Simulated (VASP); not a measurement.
# CaTlBr3 in VASP: notebook, part 2 of 2

VASP 6.6.1.

## Step 5: Single point, r2SCAN (shear xy strain -1.0%)

POSCAR reads:

```
CaTlBr3
1.0
    5.6310499822     -0.0281552499      0.0000000000
   -0.0281552499      5.6310499822      0.0000000000
    0.0000000000      0.0000000000      5.6310499822
Tl Ca Br
1 1 3
Direct
    0.0000000000      0.0000000000      0.0000000000
    0.5000000000      0.5000000000      0.5000000000
    0.5000000000      0.5000000000      0.0000000000
    0.5000000000      0.0000000000      0.5000000000
    0.0000000000      0.5000000000      0.5000000000
```

INCAR.step1 reads:

```
SYSTEM = CaTlBr3
PREC = Accurate
ENCUT = 520
ISMEAR = 0
SIGMA = 0.01
LREAL = .FALSE.
LASPH = .TRUE.
NELM = 60
NBANDS = 30
GGA = PE
ALGO = Normal
EDIFF = 1E-4
LWAVE = .TRUE.
LCHARG = .FALSE.
```

INCAR.step2 reads:

```
SYSTEM = CaTlBr3
PREC = Accurate
ENCUT = 520
EDIFF = 1E-7
ISMEAR = 0
SIGMA = 0.01
LREAL = .FALSE.
LASPH = .TRUE.
NELM = 60
ALGO = Normal
ISIF = 2
LWAVE = .FALSE.
LCHARG = .TRUE.
METAGGA = R2SCAN
LMIXTAU = .TRUE.
LELF = .TRUE.
LVHAR = .TRUE.
NBANDS = 30
ISTART = 1
```

KPOINTS reads:

```
regular mesh
0
G
  4 4 4
  0 0 0
```

Potentials or basis: VASP PAW PBE potentials, release 64 (Tl_d, Ca_sv, Br).

On the command line:

```
$ cat potpaw_PBE.64/Tl_d/POTCAR potpaw_PBE.64/Ca_sv/POTCAR potpaw_PBE.64/Br/POTCAR > POTCAR
$ cp INCAR.step1 INCAR
$ mpirun -np 1 vasp_std > vasp.out
$ cp INCAR.step2 INCAR
$ mpirun -np 1 vasp_std > vasp.out
```

OUTCAR:

```text
SYSTEM = CaTlBr3
   PREC = Accurate
   ENCUT = 520
   EDIFF = 1E-7
   ISMEAR = 0
   LREAL = .FALSE.
   LASPH = .TRUE.
   NELM = 60
   ISIF = 2
   METAGGA = R2SCAN
   ISTART = 1

 ion  position               nearest neighbor table
   1  0.000  0.000  0.000-
   2  0.500  0.500  0.500-   3 2.82   3 2.82   5 2.82   4 2.82   4 2.82   5 2.82
   3  0.500  0.500  0.000-   2 2.82   2 2.82
   4  0.500  0.000  0.500-   2 2.82   2 2.82
   5  0.000  0.500  0.500-   2 2.82   2 2.82

  LATTYP: Found a base centered orthorhombic cell.
 ALAT       =     7.9236897190
 B/A-ratio  =     1.0100502513
 C/A-ratio  =     0.7106600816

  Lattice vectors:

 A1 = (   5.6310499822,  -0.0281552499,   0.0000000000)
 A2 = (  -0.0281552499,   5.6310499822,   0.0000000000)
 A3 = (   0.0000000000,   0.0000000000,   5.6310499822)

Analysis of symmetry for initial positions (statically):
=====================================================================
 Subroutine PRICEL returns:
 Original cell was already a primitive cell.

[... 170 lines left out ...]
  energy without entropy =     -108.60557428  energy(sigma->0) =     -108.60557428

 E-fermi :  -0.2824     XC(G=0):  -8.2906

 val. band max:       -0.4086228046   @ k =   0.5000   0.5000   0.5000
 cond. band min:       3.3286778286   @ k =   0.0000   0.0000   0.5000
 fundamental gap:      3.7373006331
 Fermi energy:        -0.2823831292

 k-point     1 :       0.0000    0.0000    0.0000
  band No.  band energies     occupation
      1     -40.7389      2.00000
      2     -20.9138      2.00000
      3     -20.9127      2.00000
      4     -20.9115      2.00000
      5     -14.0186      2.00000
      6     -13.6345      2.00000
[... 682 lines left out ...]
     29       7.2412      0.00000
     30       7.2652      0.00000

------------------------ aborting loop because EDIFF is reached ----------------------------------------

  FORCE on cell =-STRESS in cart. coord.  units (eV):
  Direction    XX          YY          ZZ          XY          YZ          ZX
  --------------------------------------------------------------------------------------
  -------------------------------------------------------------------------------------
  Total        0.0973128      0.0973128      0.0967793      0.0716112      0.0000000      0.0000000
  in kB        0.8732195      0.8732195      0.8684316      0.6425907      0.0000000      0.0000000
  external PRESSURE =       0.8716235 kB  Pullay stress =       0.0000000 kB

 VOLUME and BASIS-vectors are now :
 -----------------------------------------------------------------------------
  energy-cutoff  :      520.00
  volume of cell :      178.55
      direct lattice vectors                 reciprocal lattice vectors
     5.631049982 -0.028155250  0.000000000     0.177591214  0.000887956  0.000000000
    -0.028155250  5.631049982  0.000000000     0.000887956  0.177591214  0.000000000
     0.000000000  0.000000000  5.631049982     0.000000000  0.000000000  0.177586774

 POSITION                                       TOTAL-FORCE (eV/Angst)
 -----------------------------------------------------------------------------------
      0.00000      0.00000      0.00000        -0.000000      0.000000      0.000000
      2.80145      2.80145      2.81552         0.000000      0.000000      0.000000
      2.80145      2.80145      0.00000         0.000000      0.000000      0.000000
      2.81552     -0.01408      2.81552        -0.000000      0.000000      0.000000
     -0.01408      2.81552      2.81552        -0.000000      0.000000      0.000000
 -----------------------------------------------------------------------------------
    total drift:                                0.000000     -0.000000     -0.000000

  FREE ENERGIE OF THE ION-ELECTRON SYSTEM (eV)
  ---------------------------------------------------
  free  energy   TOTEN  =      -108.6055742786 eV

  energy  without entropy=     -108.6055742786  energy(sigma->0) =     -108.60557428
```

OUTCAR.step1:

```text
SYSTEM = CaTlBr3
   PREC = Accurate
   ENCUT = 520
   ISMEAR = 0
   LREAL = .FALSE.
   LASPH = .TRUE.
   NELM = 60
[... 921 lines left out ...]
      2.80145      2.80145      0.00000         0.000000      0.000000      0.000000
      2.81552     -0.01408      2.81552        -0.000000      0.000000      0.000000
     -0.01408      2.81552      2.81552        -0.000000      0.000000      0.000000
 -----------------------------------------------------------------------------------
    total drift:                                0.000000     -0.000000     -0.000000

  FREE ENERGIE OF THE ION-ELECTRON SYSTEM (eV)
  ---------------------------------------------------
  free  energy   TOTEN  =       -16.7184300941 eV

  energy  without entropy=      -16.7184300941  energy(sigma->0) =      -16.71843009
```

Run time: 5.4 min. Hardware: 1 thread of AMD EPYC 7R13 (Zen 3), shared host; peak memory 0.33 GiB.

Results:

| Property | Result |
| --- | --- |
| Free energy | -108.6056 eV |
| Pressure | 0.1 GPa |
| Band gap on the k mesh | 3.74 eV (least direct gap 4.13 eV) |

Caveat: the cell differs from its parent crystal (shear xy strain -1.0%); the PAW data sets were made with another functional, which shifts forces and pressure a little; spin-orbit coupling is left out, which moves the levels of the heavy elements. A k mesh can miss the band edges.

## Step 6: The runs side by side

| cell | gap on the mesh (eV) | pressure (GPa) |
| --- | --- | --- |
| a = 5.631 Å, 5 atoms | 3.74 | 0.1 |
| a = 5.659 Å, 5 atoms | 3.73 | -0.3 |
| a = 5.575, b = 5.631, c = 5.631 Å, 5 atoms | 3.72 | 0.3 |
| a = 5.631 Å, angles 90.0, 90.0, 90.6°, 5 atoms | 3.74 | 0.1 |

Alike in all rows: task single point; level r2SCAN; potentials or basis VASP PAW PBE potentials, release 64 (Tl_d, Ca_sv, Br); no spin polarisation; k mesh 4 × 4 × 4; cutoff (eV) 520; smearing gaussian 0.01 eV.

Caveats: the PAW data sets were made with another functional, which shifts forces and pressure a little; spin-orbit coupling is left out, which moves the levels of the heavy elements.

Total energies depend on the potentials used, so only differences within one code and one set of settings carry meaning.
